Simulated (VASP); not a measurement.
# InBiS3 (Pm-3m) in VASP: single point with PBE

Aim: the single point of InBiS3 with PBE.

Everything below comes from runs of VASP 6.6.1. Logs are shortened: lines on timing, memory, paths and dates and some standing lists are left out, and cuts for length are marked.

## 1. The cell of the first run

It takes space group Pm-3m (No. 221, cubic). The conventional cell has a = 4.968 Å, b = 4.968 Å, c = 4.968 Å, α = 90.00°, β = 90.00°, γ = 90.00°. Bi (site symmetry m-3m) has 12 S at 3.51 Å and 8 In at 4.30 Å within 4.6 Å. In (site symmetry m-3m) has 6 S at 2.48 Å within 3.3 Å. Within 3.3 Å of S (site symmetry 4/mmm) lie 2 In at 2.48 Å.

## 2. Single point, PBE

Contents of INCAR:

```
SYSTEM = InBiS3
PREC = Accurate ; ENCUT = 500
EDIFF = 1E-6 ; ISMEAR = 0
SIGMA = 0.05 ; LREAL = .False.
LASPH = .True. ; NELM = 120
ALGO = Normal ; ISIF = 2
LWAVE = .False. ; LCHARG = .False.
GGA = PE ; NBANDS = 31
GGA_COMPAT = .False.
```

Contents of KPOINTS:

```
regular mesh
0
Gamma
  4 4 4
  0 0 0
```

Contents of POSCAR:

```
InBiS3
1.0
    4.9680551220      0.0000000000      0.0000000000
    0.0000000000      4.9680551220      0.0000000000
    0.0000000000      0.0000000000      4.9680551220
Bi In S
1 1 3
Direct
    0.0000000000      0.0000000000      0.0000000000
    0.5000000000      0.5000000000      0.5000000000
    0.5000000000      0.5000000000      0.0000000000
    0.5000000000      0.0000000000      0.5000000000
    0.0000000000      0.5000000000      0.5000000000
```

Potentials or basis: VASP PAW PBE potentials, release 64 (Bi_d, In_d, S).

The run is started by

```bash
cat potpaw_PBE.64/Bi_d/POTCAR potpaw_PBE.64/In_d/POTCAR potpaw_PBE.64/S/POTCAR > POTCAR
mpirun -np 1 vasp_std > vasp.out
```

OUTCAR:

```text
SYSTEM = InBiS3
   PREC = Accurate
   ENCUT = 500
   EDIFF = 1E-6
   ISMEAR = 0
   LREAL = .False.
   LASPH = .True.
   NELM = 120
   ISIF = 2
   GGA = PE

 ion  position               nearest neighbor table
   1  0.000  0.000  0.000-
   2  0.500  0.500  0.500-   3 2.48   4 2.48   5 2.48   3 2.48   4 2.48   5 2.48
   3  0.500  0.500  0.000-   2 2.48   2 2.48
   4  0.500  0.000  0.500-   2 2.48   2 2.48
   5  0.000  0.500  0.500-   2 2.48   2 2.48

  LATTYP: Found a simple cubic cell.
 ALAT       =     4.9680551220

  Lattice vectors:

 A1 = (   4.9680551220,   0.0000000000,   0.0000000000)
 A2 = (   0.0000000000,   4.9680551220,   0.0000000000)
 A3 = (   0.0000000000,   0.0000000000,   4.9680551220)

Analysis of symmetry for initial positions (statically):
=====================================================================
 Subroutine PRICEL returns:
 Original cell was already a primitive cell.

 Routine SETGRP: Setting up the symmetry group for a
 simple cubic supercell.

 Subroutine GETGRP returns: Found 48 space group operations
 (whereof 48 operations were pure point group operations)
 out of a pool of 48 trial point group operations.

The static configuration has the point symmetry O_h .

Analysis of symmetry for dynamics (positions and initial velocities):
=====================================================================
 Subroutine PRICEL returns:
 Original cell was already a primitive cell.

 Routine SETGRP: Setting up the symmetry group for a
 simple cubic supercell.

 Subroutine GETGRP returns: Found 48 space group operations
 (whereof 48 operations were pure point group operations)
 out of a pool of 48 trial point group operations.

The dynamic configuration has the point symmetry O_h .

 Subroutine INISYM returns: Found 48 space group operations
 (whereof 48 operations are pure point group operations),
 and found     1 'primitive' translations

----------------------------------------------------------------------------------------

                                     Primitive cell

  volume of cell :     122.6194

  direct lattice vectors                    reciprocal lattice vectors
     4.968055122  0.000000000  0.000000000     0.201286011  0.000000000  0.000000000
     0.000000000  4.968055122  0.000000000     0.000000000  0.201286011  0.000000000
     0.000000000  0.000000000  4.968055122     0.000000000  0.000000000  0.201286011

  length of vectors
     4.968055122  4.968055122  4.968055122     0.201286011  0.201286011  0.201286011

  position of ions in fractional coordinates (direct lattice)
     0.000000000  0.000000000  0.000000000
     0.500000000  0.500000000  0.500000000
     0.500000000  0.500000000  0.000000000
     0.500000000  0.000000000  0.500000000
     0.000000000  0.500000000  0.500000000

  ion indices of the primitive-cell ions
   primitive index   ion index
                 1           1
                 2           2
                 3           3
                 4           4
                 5           5

----------------------------------------------------------------------------------------

 KPOINTS: regular mesh

Automatic generation of k-mesh.
 Grid dimensions read from file:
 generate k-points for:    4    4    4

 Generating k-lattice:

  Cartesian coordinates                     Fractional coordinates (reciprocal lattice)
     0.050321503  0.000000000  0.000000000     0.250000000  0.000000000  0.000000000
     0.000000000  0.050321503  0.000000000     0.000000000  0.250000000  0.000000000
     0.000000000  0.000000000  0.050321503     0.000000000  0.000000000  0.250000000

  Length of vectors
     0.050321503  0.050321503  0.050321503

  Shift w.r.t. Gamma in fractional coordinates (k-lattice)
     0.000000000  0.000000000  0.000000000

 Subroutine IBZKPT returns following result:
 ===========================================

 Found     10 irreducible k-points:

 Following reciprocal coordinates:
            Coordinates               Weight
  0.000000  0.000000  0.000000      1.000000
  0.250000  0.000000  0.000000      6.000000
  0.500000  0.000000  0.000000      3.000000
  0.250000  0.250000  0.000000     12.000000
  0.500000  0.250000  0.000000     12.000000
  0.500000  0.500000  0.000000      3.000000
  0.250000  0.250000  0.250000      8.000000
  0.500000  0.250000  0.250000     12.000000
  0.500000  0.500000  0.250000      6.000000
  0.500000  0.500000  0.500000      1.000000
   k-points           NKPTS =     10   k-points in BZ     NKDIM =     10   number of bands    NBANDS=     31
   number of dos      NEDOS =    301   number of ions     NIONS =      5
   total plane-waves  NPLWV =  46656
   dimension x,y,z NGX =    36 NGY =   36 NGZ =   36
   dimension x,y,z NGXF=    72 NGYF=   72 NGZF=   72
   ions per type =               1   1   3
   NGX,Y,Z   is equivalent  to a cutoff of  12.05, 12.05, 12.05 a.u.
   NGXF,Y,Z  is equivalent  to a cutoff of  24.09, 24.09, 24.09 a.u.
 SYSTEM =  InBiS3
   PREC   = accura    normal or accurate (medium, high low for compatibility)
   ISTART =      0    job   : 0-new  1-cont  2-samecut
   ICHARG =      2    charge: 1-file 2-atom 10-const
   ISPIN  =      1    spin polarized calculation?
   LNONCOLLINEAR =      F non collinear calculations
   LSORBIT =      F    spin-orbit coupling
   LASPH  =      T    aspherical Exc in radial PAW
   ENCUT  =  500.0 eV  36.75 Ry    6.06 a.u.   9.06  9.06  9.06*2*pi/ulx,y,z
   NELM   =    120;   NELMIN=  2; NELMDL= -5     # of ELM steps
   EDIFF  = 0.1E-05   stopping-criterion for ELM
   LREAL  =      F    real-space projection
   EDIFFG = 0.1E-04   stopping-criterion for IOM
   NSW    =      0    number of steps for IOM
   IBRION =     -1    ionic relax: 0-MD 1-quasi-New 2-CG
   NFREE  =      0    steps in history (QN), initial steepest desc. (CG)
   ISIF   =      2    stress and relaxation
   ISYM   =      2    0-nonsym 1-usesym 2-fastsym
   POTIM  = 0.5000    time-step for ionic-motion
   TEBEG  =    0.0;   TEEND  =   0.0 temperature during run
   PSTRESS=    0.0 pullay stress
   NELECT =      46.0000    total number of electrons
   NUPDOWN=      -1.0000    fix difference up-down
   EMIN   =  10.00;   EMAX   =-10.00  energy-range for DOS
   EFERMI =   0.00;   METHOD = LEGACY
   ISMEAR =     0;   SIGMA  =   0.05  broadening in eV -4-tet -1-fermi 0-gaus
   EFERMI_NEDOS =   21; number of points for ismear=-14 and -15
   IALGO  =     38    algorithm
   IMIX   =      4    mixing-type and parameters
     AMIX     =   0.40;   BMIX     =  1.00
     AMIX_MAG =   1.60;   BMIX_MAG =  1.00
  volume/ion in A,a.u.               =      24.52       165.50
  Fermi-wavevector in a.u.,A,eV,Ry     =   1.180704  2.231207 18.967364  1.394062
  Thomas-Fermi vector in A             =   2.316991
   LORBIT       =      0    0 simple, 1 ext, 2 COOP (PROOUT), +10 PAW based schemes
   GGA     = PE    functional components
   LHFCALC =     F    Hartree Fock is set to
   AEXX    =    0.0000 exact exchange contribution
   IVDW    =     0    specifies the selected vdW correction
   LEPSILON=     F    determine dielectric tensor
   LRPA    =     F    only Hartree local field effects (RPA)
 non-spin polarized calculation
 Gauss-broadening in eV      SIGMA  =   0.05
  energy-cutoff  :      500.00
  volume of cell :      122.62
 maximum number of plane-waves:      3136
   NGX = 19   NGY = 19   NGZ = 19

 number of electron      45.9999983 magnetization

 Free energy of the ion-electron system (eV)
  ---------------------------------------------------
  ext. energy  EPLUGINS =         0.00000000
  ---------------------------------------------------
  free energy    TOTEN  =       -17.91611289 eV

  energy without entropy =      -17.91212189  energy(sigma->0) =      -17.91411739

 E-fermi :   4.9661     XC(G=0):  -9.7138

 val. band max:        4.9328285406   @ k =   0.5000   0.5000   0.5000
 cond. band min:       4.9716310601   @ k =   0.5000   0.5000   0.0000
 fundamental gap:      0.0388025195
 Fermi energy:         4.9661345006

 k-point     1 :       0.0000    0.0000    0.0000
  band No.  band energies     occupation
      1     -18.6066      2.00000
      2     -18.6066      2.00000
      3     -18.6012      2.00000
      4     -18.6012      2.00000
      5     -18.6012      2.00000
      6      -9.5026      2.00000
[... 23 lines left out ...]
     30      11.1399      0.00000
     31      11.1399      0.00000

 k-point     2 :       0.2500    0.0000    0.0000
  band No.  band energies     occupation
      1     -18.6065      2.00000
      2     -18.6055      2.00000
      3     -18.6016      2.00000
      4     -18.6016      2.00000
      5     -18.6012      2.00000
      6      -9.5015      2.00000
[... 23 lines left out ...]
     30      11.4334      0.00000
     31      12.2767      0.00000

 k-point     3 :       0.5000    0.0000    0.0000
  band No.  band energies     occupation
      1     -18.6064      2.00000
      2     -18.6045      2.00000
      3     -18.6019      2.00000
      4     -18.6019      2.00000
      5     -18.6012      2.00000
      6      -9.5003      2.00000
[... 23 lines left out ...]
     30      12.7110      0.00000
     31      12.8893      0.00000

 k-point     4 :       0.2500    0.2500    0.0000
  band No.  band energies     occupation
      1     -18.6059      2.00000
      2     -18.6049      2.00000
      3     -18.6019      2.00000
      4     -18.6015      2.00000
      5     -18.6015      2.00000
      6      -9.4588      2.00000
[... 159 lines left out ...]
     30      12.5576      0.00000
     31      12.9988      0.00000

 k-point     9 :       0.5000    0.5000    0.2500
  band No.  band energies     occupation
      1     -18.6043      2.00000
      2     -18.6033      2.00000
      3     -18.6028      2.00000
      4     -18.6023      2.00000
      5     -18.6023      2.00000
      6      -9.2784      2.00000
[... 23 lines left out ...]
     30      12.1726      0.00000
     31      13.8515      0.00000

 k-point    10 :       0.5000    0.5000    0.5000
  band No.  band energies     occupation
      1     -18.6032      2.00000
      2     -18.6032      2.00000
      3     -18.6027      2.00000
      4     -18.6027      2.00000
      5     -18.6027      2.00000
      6      -9.1115      2.00000
[... 23 lines left out ...]
     30      12.9137      0.00000
     31      13.0798      0.00000

------------------------ aborting loop because EDIFF is reached ----------------------------------------

  FORCE on cell =-STRESS in cart. coord.  units (eV):
  Direction    XX          YY          ZZ          XY          YZ          ZX
  --------------------------------------------------------------------------------------
  -------------------------------------------------------------------------------------
  Total        0.3490180      0.3490180      0.3490180      0.0000000      0.0000000      0.0000000
  in kB        4.5603608      4.5603608      4.5603608      0.0000000      0.0000000      0.0000000
  external PRESSURE =       4.5603608 kB  Pullay stress =       0.0000000 kB

 VOLUME and BASIS-vectors are now :
 -----------------------------------------------------------------------------
  energy-cutoff  :      500.00
  volume of cell :      122.62
      direct lattice vectors                 reciprocal lattice vectors
     4.968055122  0.000000000  0.000000000     0.201286011  0.000000000  0.000000000
     0.000000000  4.968055122  0.000000000     0.000000000  0.201286011  0.000000000
     0.000000000  0.000000000  4.968055122     0.000000000  0.000000000  0.201286011

 POSITION                                       TOTAL-FORCE (eV/Angst)
 -----------------------------------------------------------------------------------
      0.00000      0.00000      0.00000         0.000000      0.000000      0.000000
      2.48403      2.48403      2.48403         0.000000      0.000000      0.000000
      2.48403      2.48403      0.00000         0.000000      0.000000      0.000000
      2.48403      0.00000      2.48403         0.000000      0.000000      0.000000
      0.00000      2.48403      2.48403         0.000000      0.000000      0.000000
 -----------------------------------------------------------------------------------
    total drift:                                0.000000      0.000000      0.000000

  FREE ENERGIE OF THE ION-ELECTRON SYSTEM (eV)
  ---------------------------------------------------
  free  energy   TOTEN  =       -17.9161128918 eV

  energy  without entropy=      -17.9121218874  energy(sigma->0) =      -17.91411739
```

Run time: 38 s. Hardware: 1 thread of Intel Xeon 8481C, shared host; peak memory 0.22 GiB.

What came out:

| Quantity | Value |
| --- | --- |
| Free energy | -17.9161 eV |
| Pressure | 0.5 GPa |
| Band gap on the k mesh | zero (bands 23 and 24 overlap by 0.54 eV) |

Caveat: spin-orbit coupling is left out, which moves the levels of the heavy elements.

The gap in the log of VASP goes by the Fermi energy; the results here count the filled bands.